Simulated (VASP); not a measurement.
# FeP (R-3m) in VASP: a series of runs

Runs on FeP. Level: PBE. Tasks: relaxation of cell and atoms, single point.

Everything below comes from runs of VASP 6.6.1. Logs are shortened: lines on timing, memory, paths and dates and some standing lists are left out, and cuts for length are marked.

## 1. Starting point

It takes space group R-3m (No. 166, trigonal). Conventional cell: a = 2.701 Å, b = 2.701 Å, c = 10.352 Å, α = 90.00°, β = 90.00°, γ = 120.00°. Fe (site symmetry -3m) has 6 P at 2.33 Å as nearest neighbours. Around P (site symmetry -3m) lie 6 Fe at 2.33 Å.

The cell was built by a generator and needn't be a form met in nature.

## 2. Relaxation of cell and atoms, PBE, collinear spin, ferromagnetic start, target pressure 30 GPa, at which the enthalpy is minimised

File INCAR:

```
SYSTEM = FeP
PREC = Accurate
ENCUT = 600
EDIFF = 1E-6
ISMEAR = -1
SIGMA = 0.05
LREAL = .FALSE.
LASPH = .TRUE.
NELM = 100
ALGO = Normal
ISIF = 3
LWAVE = .FALSE.
LCHARG = .FALSE.
ISPIN = 2
MAGMOM = 3 0
LORBIT = 11
LMAXMIX = 4
GGA = PE
IBRION = 2
NSW = 40
EDIFFG = -0.01
PSTRESS = 300
```

File KPOINTS:

```
Automatic mesh
0
G
  9 9 9
  0 0 0
```

File POSCAR:

```
FeP
1.0
    1.3504700000      0.7796900000      3.4506200000
   -1.3504700000      0.7796900000      3.4506200000
    0.0000000000     -1.5593800000      3.4506200000
Fe P
1 1
Direct
    0.5000000000      0.5000000000      0.5000000000
    0.0000000000      0.0000000000      0.0000000000
```

Potentials or basis: VASP PAW PBE potentials, release 64 (Fe, P).

Started as:

```console
> cat potpaw_PBE.64/Fe/POTCAR potpaw_PBE.64/P/POTCAR > POTCAR
> mpirun -np 1 vasp_std > vasp.out
```

OUTCAR:

```text
SYSTEM = FeP
   PREC = Accurate
   ENCUT = 600
   EDIFF = 1E-6
   ISMEAR = -1
   LREAL = .FALSE.
   LASPH = .TRUE.
   NELM = 100
   ISIF = 3
   ISPIN = 2
   LORBIT = 11
   GGA = PE
   IBRION = 2
   NSW = 40
   EDIFFG = -0.01
   PSTRESS = 300

 ion  position               nearest neighbor table
   1  0.500  0.500  0.500-   2 2.33   2 2.33   2 2.33   2 2.33   2 2.33   2 2.33
   2  0.000  0.000  0.000-   1 2.33   1 2.33   1 2.33   1 2.33   1 2.33   1 2.33

  LATTYP: Found a trigonal (rhomboedric) cell.
 ALAT       =     3.7866164450
 COS(alpha) =     0.7456116348

  Lattice vectors:

 A1 = (   1.3504700000,   0.7796900000,   3.4506200000)
 A2 = (  -1.3504700000,   0.7796900000,   3.4506200000)
 A3 = (   0.0000000000,  -1.5593800000,   3.4506200000)

Analysis of symmetry for initial positions (statically):
=====================================================================
 Subroutine PRICEL returns:
 Original cell was already a primitive cell.

 Routine SETGRP: Setting up the symmetry group for a
 trigonal (rhombohedral) supercell.

 Subroutine GETGRP returns: Found 12 space group operations
 (whereof 12 operations were pure point group operations)
 out of a pool of 12 trial point group operations.

The static configuration has the point symmetry D_3d.

Analysis of symmetry for dynamics (positions and initial velocities):
=====================================================================
 Subroutine PRICEL returns:
 Original cell was already a primitive cell.

 Routine SETGRP: Setting up the symmetry group for a
 trigonal (rhombohedral) supercell.

 Subroutine GETGRP returns: Found 12 space group operations
 (whereof 12 operations were pure point group operations)
 out of a pool of 12 trial point group operations.

The dynamic configuration has the point symmetry D_3d.

Analysis of structural, dynamic, and magnetic symmetry:
=====================================================================
 Subroutine PRICEL returns:
 Original cell was already a primitive cell.

 Routine SETGRP: Setting up the symmetry group for a
 trigonal (rhombohedral) supercell.

 Subroutine GETGRP returns: Found 12 space group operations
 (whereof 12 operations were pure point group operations)
 out of a pool of 12 trial point group operations.

The overall configuration has the point symmetry D_3d.

 Subroutine INISYM returns: Found 12 space group operations
 (whereof 12 operations are pure point group operations),
 and found     1 'primitive' translations

----------------------------------------------------------------------------------------

                                     Primitive cell

  volume of cell :      21.7999

  direct lattice vectors                    reciprocal lattice vectors
     1.350470000  0.779690000  3.450620000     0.370241471  0.213760170  0.096600997
    -1.350470000  0.779690000  3.450620000    -0.370241471  0.213760170  0.096600997
     0.000000000 -1.559380000  3.450620000     0.000000000 -0.427520339  0.096600997

  length of vectors
     3.786616445  3.786616445  3.786613839     0.438296601  0.438296601  0.438298292

  position of ions in fractional coordinates (direct lattice)
     0.500000000  0.500000000  0.500000000
     0.000000000  0.000000000  0.000000000

  ion indices of the primitive-cell ions
   primitive index   ion index
                 1           1
                 2           2

----------------------------------------------------------------------------------------

 KPOINTS: Automatic mesh

Automatic generation of k-mesh.
 Grid dimensions read from file:
 generate k-points for:    9    9    9

 Generating k-lattice:

  Cartesian coordinates                     Fractional coordinates (reciprocal lattice)
     0.041137941  0.023751130  0.010733444     0.111111111 -0.000000000  0.000000000
    -0.041137941  0.023751130  0.010733444    -0.000000000  0.111111111  0.000000000
     0.000000000 -0.047502260  0.010733444     0.000000000  0.000000000  0.111111111

  Length of vectors
     0.048699622  0.048699622  0.048699810

  Shift w.r.t. Gamma in fractional coordinates (k-lattice)
     0.000000000  0.000000000  0.000000000

 Subroutine IBZKPT returns following result:
 ===========================================

 Found     85 irreducible k-points:

 Following reciprocal coordinates:
            Coordinates               Weight
  0.000000  0.000000  0.000000      1.000000
  0.111111  0.000000  0.000000      6.000000
  0.222222  0.000000  0.000000      6.000000
  0.333333  0.000000 -0.000000      6.000000
  0.444444  0.000000  0.000000      6.000000
  0.111111  0.111111  0.000000      6.000000
[... 16 lines left out ...]
 -0.333333  0.333333  0.000000      6.000000
  0.444444  0.444444  0.000000      6.000000
 [... further k-points ...]
   k-points           NKPTS =     85   k-points in BZ     NKDIM =     85   number of bands    NBANDS=     12
   number of dos      NEDOS =    301   number of ions     NIONS =      2
   total plane-waves  NPLWV =  27000
   dimension x,y,z NGX =    30 NGY =   30 NGZ =   30
   dimension x,y,z NGXF=    60 NGYF=   60 NGZF=   60
   ions per type =               1   1
   NGX,Y,Z   is equivalent  to a cutoff of  13.17, 13.17, 13.17 a.u.
   NGXF,Y,Z  is equivalent  to a cutoff of  26.34, 26.34, 26.34 a.u.
 SYSTEM =  FeP
   PREC   = accura    normal or accurate (medium, high low for compatibility)
   ISTART =      0    job   : 0-new  1-cont  2-samecut
   ICHARG =      2    charge: 1-file 2-atom 10-const
   ISPIN  =      2    spin polarized calculation?
   LNONCOLLINEAR =      F non collinear calculations
   LSORBIT =      F    spin-orbit coupling
   LASPH  =      T    aspherical Exc in radial PAW
   ENCUT  =  600.0 eV  44.10 Ry    6.64 a.u.   7.56  7.56  7.56*2*pi/ulx,y,z
   NELM   =    100;   NELMIN=  2; NELMDL= -5     # of ELM steps
   EDIFF  = 0.1E-05   stopping-criterion for ELM
   LREAL  =      F    real-space projection
   EDIFFG = -.1E-01   stopping-criterion for IOM
   NSW    =     40    number of steps for IOM
   IBRION =      2    ionic relax: 0-MD 1-quasi-New 2-CG
   NFREE  =      1    steps in history (QN), initial steepest desc. (CG)
   ISIF   =      3    stress and relaxation
   ISYM   =      2    0-nonsym 1-usesym 2-fastsym
   POTIM  = 0.5000    time-step for ionic-motion
   TEBEG  =    0.0;   TEEND  =   0.0 temperature during run
   PSTRESS=  300.0 pullay stress
   NELECT =      13.0000    total number of electrons
   NUPDOWN=      -1.0000    fix difference up-down
   EMIN   =  10.00;   EMAX   =-10.00  energy-range for DOS
   EFERMI =   0.00;   METHOD = LEGACY
   ISMEAR =    -1;   SIGMA  =   0.05  broadening in eV -4-tet -1-fermi 0-gaus
   EFERMI_NEDOS =   21; number of points for ismear=-14 and -15
   IALGO  =     38    algorithm
   IMIX   =      4    mixing-type and parameters
     AMIX     =   0.40;   BMIX     =  1.00
     AMIX_MAG =   1.60;   BMIX_MAG =  1.00
  volume/ion in A,a.u.               =      10.90        73.56
  Fermi-wavevector in a.u.,A,eV,Ry     =   1.377963  2.603972 25.834493  1.898782
  Thomas-Fermi vector in A             =   2.503068
   LORBIT       =     11    0 simple, 1 ext, 2 COOP (PROOUT), +10 PAW based schemes
   GGA     = PE    functional components
   LHFCALC =     F    Hartree Fock is set to
   AEXX    =    0.0000 exact exchange contribution
   IVDW    =     0    specifies the selected vdW correction
   LEPSILON=     F    determine dielectric tensor
   LRPA    =     F    only Hartree local field effects (RPA)
 conjugate gradient relaxation of ions
 spin polarized calculation
  energy-cutoff  :      600.00
  volume of cell :       21.80
 maximum number of plane-waves:       757
   NGX = 15   NGY = 15   NGZ = 15

--------------------------------------- Ionic step        1  -------------------------------------------

 number of electron      12.9999997 magnetization       0.1922220

 Free energy of the ion-electron system (eV)
  ---------------------------------------------------
  ext. energy  EPLUGINS =         0.00000000
  ---------------------------------------------------
  free energy    TOTEN  =       -14.11956137 eV

  energy without entropy =      -14.10525794  energy(sigma->0) =      -14.11240965

------------------------ aborting loop because EDIFF is reached ----------------------------------------

  FORCE on cell =-STRESS in cart. coord.  units (eV):
  Direction    XX          YY          ZZ          XY          YZ          ZX
  --------------------------------------------------------------------------------------
  -------------------------------------------------------------------------------------
  Total        0.0265600      0.0265597      0.0832948      0.0000000     -0.0000000      0.0000000
  in kB        1.9520150      1.9519939      6.1217162      0.0000000     -0.0000000      0.0000000
  external PRESSURE =    -296.6580916 kB  Pullay stress =     300.0000000 kB
[... 299 lines left out ...]
--------------------------------------- Ionic step        9  -------------------------------------------

 number of electron      12.9999995 magnetization      -0.0000000

 number of electron      12.9999995 magnetization       0.0000002

 Free energy of the ion-electron system (eV)
  ---------------------------------------------------
  ext. energy  EPLUGINS =         0.00000000
  ---------------------------------------------------
  free energy    TOTEN  =       -13.92295101 eV

  energy without entropy =      -13.91035484  energy(sigma->0) =      -13.91665293

 E-fermi :  11.8566     XC(G=0): -13.6432

 val. band max:       11.8345759133   @ k =  -0.2222   0.2222   0.0000
 cond. band min:      11.9085405366   @ k =  -0.3333   0.3333   0.1111
 fundamental gap:      0.0739646233
 Fermi energy:        11.8566379719

 spin component 1

 k-point     1 :       0.0000    0.0000    0.0000
  band No.  band energies     occupation
      1      -5.2087      1.00000
      2       7.0913      1.00000
      3       7.1325      1.00000
      4      10.0087      1.00000
      5      10.0088      1.00000
      6      10.8479      1.00000
      7      10.8479      1.00000
      8      16.3953      0.00000
      9      18.7672      0.00000
     10      18.7673      0.00000
     11      24.8406      0.00000
     12      24.8408      0.00000
[... 331 lines left out ...]
 k-point    24 :       0.4444    0.4444    0.0000
  band No.  band energies     occupation
      1       0.2394      1.00000
      2       3.9852      1.00000
      3       7.2834      1.00000
      4       8.2110      1.00000
      5       9.5872      1.00000
      6      10.4510      1.00000
      7      12.2139      0.00079
      8      13.2107      0.00000
      9      14.2068      0.00000
     10      17.2859      0.00000
     11      20.3394      0.00000
     12      23.4822      0.00000

 [... further k-points ...]

 spin component 2

 k-point     1 :       0.0000    0.0000    0.0000
  band No.  band energies     occupation
      1      -5.2087      1.00000
      2       7.0913      1.00000
      3       7.1325      1.00000
      4      10.0087      1.00000
      5      10.0088      1.00000
      6      10.8479      1.00000
      7      10.8479      1.00000
      8      16.3953      0.00000
      9      18.7672      0.00000
     10      18.7673      0.00000
     11      24.8406      0.00000
     12      24.8408      0.00000
[... 331 lines left out ...]
 k-point    24 :       0.4444    0.4444    0.0000
  band No.  band energies     occupation
      1       0.2394      1.00000
      2       3.9852      1.00000
      3       7.2834      1.00000
      4       8.2110      1.00000
      5       9.5872      1.00000
      6      10.4510      1.00000
      7      12.2139      0.00079
      8      13.2107      0.00000
      9      14.2068      0.00000
     10      17.2859      0.00000
     11      20.3394      0.00000
     12      23.4822      0.00000

 [... further k-points ...]

------------------------ aborting loop because EDIFF is reached ----------------------------------------

  FORCE on cell =-STRESS in cart. coord.  units (eV):
  Direction    XX          YY          ZZ          XY          YZ          ZX
  --------------------------------------------------------------------------------------
  -------------------------------------------------------------------------------------
  Total        3.6454252      3.6453787      3.6489492      0.0000000     -0.0000000     -0.0000000
  in kB      299.9486417    299.9448141    300.2386019      0.0000000     -0.0000000     -0.0000000
  external PRESSURE =       0.0440192 kB  Pullay stress =     300.0000000 kB
[... 17 lines left out ...]
  FREE ENERGIE OF THE ION-ELECTRON SYSTEM (eV)
  ---------------------------------------------------
  free  energy   TOTEN  =       -13.9229510119 eV

  energy  without entropy=      -13.9103548398  energy(sigma->0) =      -13.91665293

  enthalpy is  TOTEN    =       -10.2769016583 eV   P V=        3.6460493537

 reached required accuracy - stopping structural energy minimisation

 total charge

# of ion       s       p       d       tot
------------------------------------------
    1        0.491   0.758   6.693   7.942
    2        1.019   1.442   0.000   2.461
--------------------------------------------------
tot          1.510   2.200   6.693  10.403

 magnetization (x)

# of ion       s       p       d       tot
------------------------------------------
    1       -0.000  -0.000  -0.000  -0.000
    2       -0.000  -0.000   0.000  -0.000
--------------------------------------------------
tot         -0.000  -0.000  -0.000  -0.000
```

It took 13 min on 1 thread of Intel Xeon Platinum 8175M at 2.50GHz (Skylake/Cascade Lake), shared host; peak memory 0.23 GiB.

Results:

| Property | Result |
| --- | --- |
| Free energy | -13.9230 eV |
| Relaxed volume | 9.74 Å³/atom |
| Relaxed cell | a = 3.708 Å, b = 3.708 Å, c = 3.708 Å, α = 40.60°, β = 40.60°, γ = 40.60° |
| Space group after relaxing (to 0.05 Å) | R-3m (No. 166) |
| Energy change on relaxing (the enthalpy is what falls) | +98.3 meV/atom |
| Ionic steps | 9 |
| Pressure after relaxing | 30.0 GPa |
| Band gap on the k mesh | none (metal or under the smearing width) |
| Net moment | 0.00 μB per cell |
| Valence electrons inside the program's atomic spheres | Fe 7.94; P 2.46 |

The path:
```
step  energy change (eV)  largest force (eV/Å)  pressure (GPa)  volume (Å³)
   1              0.0000                0.0000            0.33        21.80
   2              1.8974                0.0000          140.53        16.03
   3              0.1615                0.0000           27.61        19.77
   4              0.1802                0.0000           29.53        19.66
   5              0.1879                0.0000           30.27        19.62
   6              0.2067                0.0000           30.72        19.42
   7              0.2028                0.0000           30.65        19.44
   8              0.1849                0.0000           28.84        19.54
   9              0.1966                0.0000           30.00        19.47
```

Final structure:
```xyz
2
Lattice="1.2863 0.7426 3.3975 -1.2863 0.7426 3.3975 0.0000 -1.4853 3.3975" Properties=species:S:1:pos:R:3 pbc="T T T"
Fe    0.0000    0.0000    5.0962
P     0.0000    0.0000    0.0000
```

Caveat: the starting moments collapsed, and a magnetic state may lie lower; the cell is relaxed towards a set pressure, so the enthalpy falls and the energy may rise.

(Continued in part 2 of 2.)
